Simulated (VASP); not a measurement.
Method: modified Becke-Johnson potential (mBJ), VASP's PBE PAW potentials (set 64) (plane waves; VASP).

The input files of a VASP run:

**KPOINTS_OPT**
```
k-points along high-symmetry lines
15
Line-mode
Reciprocal
  0.000000   0.000000   0.000000 ! GAMMA
  0.500000   0.500000   0.000000 ! S

  0.000000   0.000000   0.000000 ! GAMMA
  0.000000   0.000000   0.500000 ! Z

  0.000000   0.000000   0.000000 ! GAMMA
  0.500000   0.000000   0.000000 ! X

  0.000000   0.000000   0.000000 ! GAMMA
  0.000000   0.500000   0.000000 ! Y

  0.000000   0.000000   0.000000 ! GAMMA
  0.500000   0.000000   0.500000 ! U

  0.000000   0.000000   0.000000 ! GAMMA
  0.000000   0.500000   0.500000 ! T

  0.500000   0.500000   0.000000 ! S
  0.500000   0.500000   0.500000 ! R

  0.000000   0.000000   0.500000 ! Z
  0.500000   0.500000   0.500000 ! R
```

### INCAR
```
ALGO  =  Normal
EDIFF  =  1E-6
ENCUT  =  520
ISIF  =  0
ISMEAR  =  0
LASPH  =  .TRUE.
LCHARG  =  .FALSE.
LMIXTAU  =  .TRUE.
LORBIT  =  11
LREAL  =  .FALSE.
LWAVE  =  .FALSE.
METAGGA  =  MBJ
NELM  =  200
PREC  =  Accurate
SIGMA  =  0.05
SYSTEM  =  SiC
```

POSCAR:
```
SiC
1
    4.2728000000     0.0000000000     0.0000000000
    0.0000000000     3.0213262800     0.0000000000
    0.0000000000     0.0000000000     3.1022229638
Si C
2 2
Direct
  0.0016102260   0.0000000000   0.0000000000
  0.5016102260   0.5000000000   0.5000000000
  0.2483897740   0.0000000000   0.5000000000
  0.7483897740   0.5000000000   0.0000000000
```

### KPOINTS
```
Automatic mesh
0
Gamma
 5 7 7
0 0 0
```

POTCAR, in this order: Si C (PBE.64 set). Program: vasp_std. Read from the step before: WAVECAR.

Output

**OUTCAR**
```
 ion  position               nearest neighbor table
   1  0.002  0.000  0.000-   4 1.86   4 1.86   3 1.88   3 1.88   2 3.04   2 3.04   2 3.04   2 3.04
                             2 3.04   2 3.04   2 3.04   2 3.04
   2  0.502  0.500  0.500-   3 1.86   3 1.86   4 1.88   4 1.88   1 3.04   1 3.04   1 3.04   1 3.04
                             1 3.04   1 3.04   1 3.04   1 3.04
   3  0.248  0.000  0.500-   2 1.86   2 1.86   1 1.88   1 1.88
   4  0.748  0.500  0.000-   1 1.86   1 1.86   2 1.88   2 1.88
  LATTYP: Found a simple orthorhombic cell.
 ALAT       =     3.0213262800
 B/A-ratio  =     1.0267752226
 C/A-ratio  =     1.4142133633
 Subroutine PRICEL returns following result:
  LATTYP: Found a body centered orthorhombic cell.
 ALAT       =     3.0213262800
 B/A-ratio  =     1.0267752226
 C/A-ratio  =     1.4142133633
 Subroutine GETGRP returns: Found  4 space group operations
The static configuration has the point symmetry C_2v.
The dynamic configuration has the point symmetry C_2v.
 Subroutine INISYM returns: Found  4 space group operations
 Subroutine IBZKPT returns following result:
 Found     48 irreducible k-points:

 Following reciprocal coordinates:
            Coordinates               Weight
  0.000000  0.000000  0.000000      1.000000
  0.200000  0.000000  0.000000      2.000000
  0.400000  0.000000  0.000000      2.000000
  0.000000  0.142857  0.000000      2.000000
  0.200000  0.142857  0.000000      4.000000
  0.400000  0.142857  0.000000      4.000000
  0.000000  0.285714  0.000000      2.000000
  0.200000  0.285714  0.000000      4.000000
  0.400000  0.285714  0.000000      4.000000
  0.000000  0.428571  0.000000      2.000000
  0.200000  0.428571  0.000000      4.000000
  0.400000  0.428571  0.000000      4.000000
  0.000000  0.000000  0.142857      2.000000
  0.200000  0.000000  0.142857      4.000000
  0.400000  0.000000  0.142857      4.000000
...
```

### OSZICAR
```
       N       E                     dE             d eps       ncg     rms          rms(c)
DAV:   1     0.444129633136E+02    0.44413E+02   -0.38470E+00  1152   0.206E+01    0.431E+00
DAV:   2     0.443658672497E+02   -0.47096E-01   -0.17149E+00  1152   0.147E+01    0.327E+00
DAV:   3     0.448624673787E+02    0.49660E+00   -0.29632E-02  1444   0.168E+00    0.196E+00
DAV:   4     0.457815596199E+02    0.91909E+00   -0.40879E-01  1372   0.553E+00    0.127E+00
DAV:   5     0.458158201722E+02    0.34261E-01   -0.56804E-02  1304   0.176E+00    0.100E+00
DAV:   6     0.459198598368E+02    0.10404E+00   -0.56222E-03  1244   0.759E-01    0.712E-01
DAV:   7     0.460836571614E+02    0.16380E+00   -0.10018E-02  1260   0.909E-01    0.119E-01
DAV:   8     0.461203677887E+02    0.36711E-01   -0.11477E-03  1408   0.268E-01    0.495E-02
DAV:   9     0.461132451505E+02   -0.71226E-02   -0.36143E-04  1316   0.174E-01    0.663E-02
DAV:  10     0.461390793776E+02    0.25834E-01   -0.20101E-04  1196   0.167E-01    0.655E-02
DAV:  11     0.461575541258E+02    0.18475E-01   -0.22412E-04  1396   0.131E-01    0.274E-02
DAV:  12     0.461552320196E+02   -0.23221E-02   -0.10147E-05  1348   0.265E-02    0.143E-02
DAV:  13     0.461524814903E+02   -0.27505E-02   -0.21610E-06   872   0.186E-02    0.898E-03
DAV:  14     0.461533408721E+02    0.85938E-03   -0.67653E-06  1328   0.245E-02    0.648E-03
DAV:  15     0.461521716302E+02   -0.11692E-02   -0.65421E-07   728   0.758E-03    0.247E-03
DAV:  16     0.461520909842E+02   -0.80646E-04   -0.53755E-08   668   0.266E-03    0.167E-03
DAV:  17     0.461518155808E+02   -0.27540E-03   -0.34657E-08   640   0.165E-03    0.956E-04
DAV:  18     0.461516759864E+02   -0.13959E-03   -0.33259E-08   648   0.175E-03    0.494E-04
DAV:  19     0.461515427299E+02   -0.13326E-03   -0.54064E-09   644   0.665E-04    0.184E-04
DAV:  20     0.461514396044E+02   -0.10313E-03   -0.21131E-09   644   0.532E-04    0.884E-05
DAV:  21     0.461514016660E+02   -0.37938E-04   -0.61422E-10   640   0.285E-04    0.784E-05
DAV:  22     0.461513739537E+02   -0.27712E-04   -0.70245E-11   632   0.959E-05    0.352E-05
DAV:  23     0.461513729554E+02   -0.99824E-06   -0.58008E-11   636   0.709E-05
   1 F= 0.46151373E+02 E0= 0.46151373E+02  d E =-.119938E-14
       N       E                     dE             ncg
       N       E                     dE             ncg
       N       E                     dE             ncg
```

### OUTCAR
```
------------------------ aborting loop because EDIFF is reached ----------------------------------------
  volume of cell :       40.05
      direct lattice vectors                 reciprocal lattice vectors
     4.272800000  0.000000000  0.000000000     0.234038570  0.000000000  0.000000000
     0.000000000  3.021326280  0.000000000     0.000000000  0.330980473  0.000000000
     0.000000000  0.000000000  3.102222964     0.000000000  0.000000000  0.322349493
  FREE ENERGIE OF THE ION-ELECTRON SYSTEM (eV)
  ---------------------------------------------------
  free  energy   TOTEN  =        46.1513729554 eV

  energy  without entropy=       46.1513729554  energy(sigma->0) =       46.15137296

     CMBJ =    1.0000

     CMBJA=   -0.0120

     CMBJB=    1.0230

     CMBJE=    0.5000

    CMBJ =    1.2109

 total charge

# of ion       s       p       d       tot
------------------------------------------
    1        0.628   0.954   0.000   1.581
    2        0.628   0.954   0.000   1.581
    3        0.867   1.759   0.000   2.626
    4        0.867   1.759   0.000   2.626
--------------------------------------------------
tot          2.990   5.426   0.000   8.416
```
(Selected blocks of OUTCAR.)

File OUTCAR:
```
 val. band max:        8.3783775518   @ k =   0.0000   0.0000   0.0000

 cond. band min:      10.4639285726   @ k =   0.0000   0.0000   0.0000


 Fermi energy:         8.6298116271

 k-point     1 :       0.0000    0.0000    0.0000
  band No.  band energies     occupation
      1      -7.5499      2.00000
      2      -2.6144      2.00000
      3       0.6198      2.00000
      4       4.6795      2.00000
      5       5.1611      2.00000
      6       8.0950      2.00000
      7       8.3273      2.00000
      8       8.3784      2.00000
      9      10.4639      0.00000
     10      13.4049      0.00000
     11      15.4780      0.00000
     12      16.2299      0.00000

 k-point     2 :       0.2000    0.0000    0.0000
  band No.  band energies     occupation
      1      -7.2834      2.00000
      2      -3.6721      2.00000
      3       1.8611      2.00000
      4       4.9068      2.00000
      5       5.3804      2.00000
      6       7.5782      2.00000
      7       7.5897      2.00000
      8       7.9183      2.00000
      9      10.9650      0.00000
     10      13.7407      0.00000
     11      15.5221      0.00000
     12      16.6016      0.00000

 k-point     3 :       0.4000    0.0000    0.0000
  band No.  band energies     occupation
      1      -6.4970      2.00000
      2      -5.2407      2.00000
      3       3.9272      2.00000
      4       5.5631      2.00000
      5       5.9208      2.00000
      6       6.0107      2.00000
      7       6.5473      2.00000
      8       6.9465      2.00000
      9      12.3599      0.00000
     10      14.1370      0.00000
     11      14.7971      0.00000
     12      16.4605      0.00000

 k-point     4 :       0.0000    0.1429    0.0000
  band No.  band energies     occupation
      1      -7.2769      2.00000
      2      -2.5522      2.00000
      3       0.8283      2.00000
      4       3.9500      2.00000
      5       4.8905      2.00000
      6       7.2502      2.00000
...
```

mBJ is a potential without an energy functional, so only the levels count.

The compound is SiC in the zinc blende structure. This cell is a (110) film, run as a bulk cell without surfaces, held at an in-plane strain of -2 % and -2 %. The four-atom cell is twice the primitive one, so an X point of zinc blende folds onto Γ: the conduction band minimum printed at Γ is that X valley, and the gap is indirect in the primitive cell's zone.
